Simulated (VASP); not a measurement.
# AgW (Ag-W stack, 111 layers) in VASP: single point with LDA

Aim: the single point of AgW (Ag-W stack, 111 layers) with LDA.

Program: VASP 6.6.1. These are calculated values, not measurements. Logs are shortened: lines on timing, memory, paths and dates and some standing lists are left out, and cuts for length are marked.

**1. The cell of the first run**

The cell holds a slab with vacuum, 2 atoms: a = 2.815 Å, b = 2.815 Å, c = 13.299 Å, α = 90.00°, β = 90.00°, γ = 120.00°.

**2. Single point, LDA**

Input file INCAR:

```
ALGO = Normal
DIPOL = 0.5 0.5 0.500
EDIFF = 1E-6
ENCUT = 520
IDIPOL = 3
ISIF = 2
ISMEAR = 0
LASPH = T
LCHARG = F
LDIPOL = T
LREAL = F
LWAVE = F
NBANDS = 20
NELM = 100
PREC = Accurate
SIGMA = 0.1
```

Input file KPOINTS:

```
k-points
0
Gamma
  9 9 1
```

Input file POSCAR:

```
AgW
1.0
    2.8152400000      0.0000000000      0.0000000000
   -1.4076200000      2.4380700000      0.0000000000
    0.0000000000      0.0000000000     13.2986300000
Ag W
1 1
Direct
    0.0000000000      0.0000000000      0.4135763200
    0.3333333300      0.6666666700      0.5864236800
```

Potentials or basis: VASP PAW LDA potentials, release 64 (Ag, W_sv).

Run with:

```bash
$ cat potpaw_LDA.64/Ag/POTCAR potpaw_LDA.64/W_sv/POTCAR > POTCAR
$ mpirun -np 1 vasp_std > vasp.out
```

OUTCAR:

```text
EDIFF = 1E-6
   ENCUT = 520
   ISIF = 2
   ISMEAR = 0
   LASPH = T
   LREAL = F
   NELM = 100
   PREC = Accurate

 ion  position               nearest neighbor table
   1  0.000  0.000  0.414-   2 2.82   2 2.82   2 2.82
   2  0.333  0.667  0.586-   1 2.82   1 2.82   1 2.82

  LATTYP: Found a hexagonal cell.
 ALAT       =     2.8152400000
 C/A-ratio  =     4.7237997471

  Lattice vectors:

 A1 = (   2.8152400000,   0.0000000000,   0.0000000000)
 A2 = (  -1.4076200000,   2.4380700000,   0.0000000000)
 A3 = (   0.0000000000,   0.0000000000,  13.2986300000)

Analysis of symmetry for initial positions (statically):
=====================================================================
 Subroutine PRICEL returns:
 Original cell was already a primitive cell.

 Routine SETGRP: Setting up the symmetry group for a
 hexagonal supercell.

 Subroutine GETGRP returns: Found  6 space group operations
 (whereof  6 operations were pure point group operations)
 out of a pool of 24 trial point group operations.

The static configuration has the point symmetry C_3v.

Analysis of symmetry for dynamics (positions and initial velocities):
=====================================================================
 Subroutine PRICEL returns:
 Original cell was already a primitive cell.

 Routine SETGRP: Setting up the symmetry group for a
 hexagonal supercell.

 Subroutine GETGRP returns: Found  6 space group operations
 (whereof  6 operations were pure point group operations)
 out of a pool of 24 trial point group operations.

The dynamic configuration has the point symmetry C_3v.

 Subroutine INISYM returns: Found  6 space group operations
 (whereof  6 operations are pure point group operations),
 and found     1 'primitive' translations

----------------------------------------------------------------------------------------

                                     Primitive cell

  volume of cell :      91.2785

  direct lattice vectors                    reciprocal lattice vectors
     2.815240000  0.000000000  0.000000000     0.355209503  0.205080248  0.000000000
    -1.407620000  2.438070000  0.000000000     0.000000000  0.410160496  0.000000000
     0.000000000  0.000000000 13.298630000     0.000000000  0.000000000  0.075195716

  length of vectors
     2.815240000  2.815240556 13.298630000     0.410160577  0.410160496  0.075195716

  position of ions in fractional coordinates (direct lattice)
     0.000000000  0.000000000  0.413576320
     0.333333330  0.666666670  0.586423680

  ion indices of the primitive-cell ions
   primitive index   ion index
                 1           1
                 2           2

----------------------------------------------------------------------------------------

 KPOINTS: k-points

Automatic generation of k-mesh.
 Grid dimensions read from file:
 generate k-points for:    9    9    1

 Generating k-lattice:

  Cartesian coordinates                     Fractional coordinates (reciprocal lattice)
     0.039467723  0.022786694  0.000000000     0.111111111 -0.000000000  0.000000000
     0.000000000  0.045573388  0.000000000     0.000000000  0.111111111  0.000000000
     0.000000000  0.000000000  0.075195716     0.000000000  0.000000000  1.000000000

  Length of vectors
     0.045573397  0.045573388  0.075195716

  Shift w.r.t. Gamma in fractional coordinates (k-lattice)
     0.000000000  0.000000000  0.000000000

 Subroutine IBZKPT returns following result:
 ===========================================

 Found     12 irreducible k-points:

 Following reciprocal coordinates:
            Coordinates               Weight
  0.000000  0.000000  0.000000      1.000000
  0.111111 -0.000000  0.000000      6.000000
  0.222222 -0.000000  0.000000      6.000000
  0.333333  0.000000  0.000000      6.000000
  0.444444 -0.000000  0.000000      6.000000
  0.111111  0.111111  0.000000      6.000000
  0.222222  0.111111  0.000000     12.000000
  0.333333  0.111111  0.000000     12.000000
  0.444444  0.111111  0.000000      6.000000
  0.222222  0.222222  0.000000      6.000000
  0.333333  0.222222  0.000000     12.000000
  0.333333  0.333333  0.000000      2.000000
   k-points           NKPTS =     12   k-points in BZ     NKDIM =     12   number of bands    NBANDS=     20
   number of dos      NEDOS =    301   number of ions     NIONS =      2
   total plane-waves  NPLWV =  57600
   dimension x,y,z NGX =    24 NGY =   24 NGZ =  100
   dimension x,y,z NGXF=    48 NGYF=   48 NGZF=  200
   ions per type =               1   1
   NGX,Y,Z   is equivalent  to a cutoff of  14.17, 14.17, 12.50 a.u.
   NGXF,Y,Z  is equivalent  to a cutoff of  28.35, 28.35, 25.00 a.u.
 SYSTEM =  unknown system
   PREC   = accura    normal or accurate (medium, high low for compatibility)
   ISTART =      0    job   : 0-new  1-cont  2-samecut
   ICHARG =      2    charge: 1-file 2-atom 10-const
   ISPIN  =      1    spin polarized calculation?
   LNONCOLLINEAR =      F non collinear calculations
   LSORBIT =      F    spin-orbit coupling
   LASPH  =      T    aspherical Exc in radial PAW
   ENCUT  =  520.0 eV  38.22 Ry    6.18 a.u.   5.23  5.23 24.73*2*pi/ulx,y,z
   NELM   =    100;   NELMIN=  2; NELMDL= -5     # of ELM steps
   EDIFF  = 0.1E-05   stopping-criterion for ELM
   LREAL  =      F    real-space projection
   EDIFFG = 0.1E-04   stopping-criterion for IOM
   NSW    =      0    number of steps for IOM
   IBRION =     -1    ionic relax: 0-MD 1-quasi-New 2-CG
   NFREE  =      0    steps in history (QN), initial steepest desc. (CG)
   ISIF   =      2    stress and relaxation
   ISYM   =      2    0-nonsym 1-usesym 2-fastsym
   POTIM  = 0.5000    time-step for ionic-motion
   TEBEG  =    0.0;   TEEND  =   0.0 temperature during run
   PSTRESS=    0.0 pullay stress
   NELECT =      25.0000    total number of electrons
   NUPDOWN=      -1.0000    fix difference up-down
   EMIN   =  10.00;   EMAX   =-10.00  energy-range for DOS
   EFERMI =   0.00;   METHOD = LEGACY
   ISMEAR =     0;   SIGMA  =   0.10  broadening in eV -4-tet -1-fermi 0-gaus
   EFERMI_NEDOS =   21; number of points for ismear=-14 and -15
   IALGO  =     38    algorithm
   IMIX   =      4    mixing-type and parameters
     AMIX     =   0.40;   BMIX     =  1.00
     AMIX_MAG =   1.60;   BMIX_MAG =  1.00
  volume/ion in A,a.u.               =      45.64       307.99
  Fermi-wavevector in a.u.,A,eV,Ry     =   1.063160  2.009081 15.378793  1.130309
  Thomas-Fermi vector in A             =   2.198635
   LORBIT       =      0    0 simple, 1 ext, 2 COOP (PROOUT), +10 PAW based schemes
   GGA     = CA    functional components
   LHFCALC =     F    Hartree Fock is set to
   AEXX    =    0.0000 exact exchange contribution
   IVDW    =     0    specifies the selected vdW correction
   LEPSILON=     F    determine dielectric tensor
   LRPA    =     F    only Hartree local field effects (RPA)
 non-spin polarized calculation
 Gauss-broadening in eV      SIGMA  =   0.10
  energy-cutoff  :      520.00
  volume of cell :       91.28
 maximum number of plane-waves:      2473
 NGX is ok and might be reduce to    24
   NGX = 11   NGY = 11   NGZ = 49

 dipolmoment           0.000000      0.000000     -0.022765 electrons x Angstroem

 number of electron      25.0000005 magnetization

 dipolmoment           0.000000      0.000000      0.051809 electrons x Angstroem

 Free energy of the ion-electron system (eV)
  ---------------------------------------------------
  ext. energy  EPLUGINS =         0.00000000
  ---------------------------------------------------
  free energy    TOTEN  =       -14.94743383 eV

  energy without entropy =      -14.93469408  energy(sigma->0) =      -14.94106396

 E-fermi :   0.4252     XC(G=0):  -6.1318

 val. band max:        0.4153398552   @ k =   0.4444   0.1111   0.0000
 cond. band min:       0.4824640481   @ k =   0.3333   0.2222   0.0000
 fundamental gap:      0.0671241929
 Fermi energy:         0.4252405812

 k-point     1 :       0.0000    0.0000    0.0000
  band No.  band energies     occupation
      1     -73.2317      2.00000
      2     -37.8915      2.00000
      3     -37.0375      2.00000
      4     -37.0375      2.00000
      5      -7.2753      2.00000
      6      -6.1948      2.00000
[... 12 lines left out ...]
     19       5.9263      0.00000
     20       8.5266      0.00000

 k-point     2 :       0.1111   -0.0000    0.0000
  band No.  band energies     occupation
      1     -73.2220      2.00000
      2     -37.8750      2.00000
      3     -37.1585      2.00000
      4     -37.0653      2.00000
      5      -6.8628      2.00000
      6      -5.9036      2.00000
[... 12 lines left out ...]
     19       6.2213      0.00000
     20       8.9552      0.00000

 k-point     3 :       0.2222   -0.0000    0.0000
  band No.  band energies     occupation
      1     -73.1972      2.00000
      2     -37.8330      2.00000
      3     -37.4570      2.00000
      4     -37.1352      2.00000
      5      -5.9961      2.00000
      6      -5.4546      2.00000
[... 12 lines left out ...]
     19       7.0560      0.00000
     20      10.0668      0.00000

 k-point     4 :       0.3333    0.0000    0.0000
  band No.  band energies     occupation
      1     -73.1689      2.00000
      2     -37.7883      2.00000
      3     -37.7800      2.00000
      4     -37.2136      2.00000
      5      -5.8929      2.00000
      6      -5.4593      2.00000
[... 153 lines left out ...]
 k-point    11 :       0.3333    0.2222    0.0000
  band No.  band energies     occupation
      1     -73.1421      2.00000
      2     -37.8719      2.00000
      3     -37.7390      2.00000
      4     -37.5121      2.00000
      5      -5.3809      2.00000
      6      -5.3057      2.00000
[... 12 lines left out ...]
     19       8.8220      0.00000
     20      10.0228      0.00000

 k-point    12 :       0.3333    0.3333    0.0000
  band No.  band energies     occupation
      1     -73.1372      2.00000
      2     -37.7306      2.00000
      3     -37.7303      2.00000
      4     -37.7276      2.00000
      5      -5.1419      2.00000
      6      -5.0850      2.00000
[... 12 lines left out ...]
     19       9.2805      0.00000
     20      10.4455      0.00000

------------------------ aborting loop because EDIFF is reached ----------------------------------------

 vacuum level on the upper side and lower side of the slab       (xc-potential included)         0.260        -1.004

  FORCE on cell =-STRESS in cart. coord.  units (eV):
  Direction    XX          YY          ZZ          XY          YZ          ZX
  --------------------------------------------------------------------------------------
  -------------------------------------------------------------------------------------
  Total       -4.4064127     -4.4064150     -0.0458874      0.0000000     -0.0000000      0.0000000
  in kB      -77.3441112    -77.3441520     -0.8054442      0.0000000     -0.0000000      0.0000000
  external PRESSURE =     -51.8312358 kB  Pullay stress =       0.0000000 kB

 VOLUME and BASIS-vectors are now :
 -----------------------------------------------------------------------------
  energy-cutoff  :      520.00
  volume of cell :       91.28
      direct lattice vectors                 reciprocal lattice vectors
     2.815240000  0.000000000  0.000000000     0.355209503  0.205080248  0.000000000
    -1.407620000  2.438070000  0.000000000     0.000000000  0.410160496  0.000000000
     0.000000000  0.000000000 13.298630000     0.000000000  0.000000000  0.075195716

 POSITION                                       TOTAL-FORCE (eV/Angst)
 -----------------------------------------------------------------------------------
      0.00000      0.00000      5.50000        -0.000000      0.000000      0.013125
     -0.00000      1.62538      7.79863         0.000000     -0.000000     -0.013125
 -----------------------------------------------------------------------------------
    total drift:                                0.000014     -0.000008     -0.000468

  FREE ENERGIE OF THE ION-ELECTRON SYSTEM (eV)
  ---------------------------------------------------
  free  energy   TOTEN  =       -14.9474338311 eV

  energy  without entropy=      -14.9346940792  energy(sigma->0) =      -14.94106396

 vacuum level on the upper side and lower side of the slab         5.755         4.429
```

Run time: 23 s. Hardware: 1 thread of Intel Xeon Platinum 8488C (Sapphire Rapids), shared host; peak memory 0.19 GiB.

Results:

```
Free energy   : -14.9474 eV
Largest force : 0.013 eV/Å
```

Forces on the atoms (eV/Å):
```
Ag   0.000  0.000  0.013
W    0.000  0.000 -0.013
```

Levels at points of the mesh, in eV from the Fermi level:
| k point | band 10 | band 11 | band 12 | band 13 | band 14 | band 15 | band 16 | band 17 |
| --- | --- | --- | --- | --- | --- | --- | --- | --- |
| (0.00, 0.00, 0.00) | -3.99 | -3.91 | -1.17 | -0.13 | -0.13 | 0.28 | 2.84 | 2.84 |

Caveat: spin-orbit coupling is left out, which moves the levels of the heavy elements.
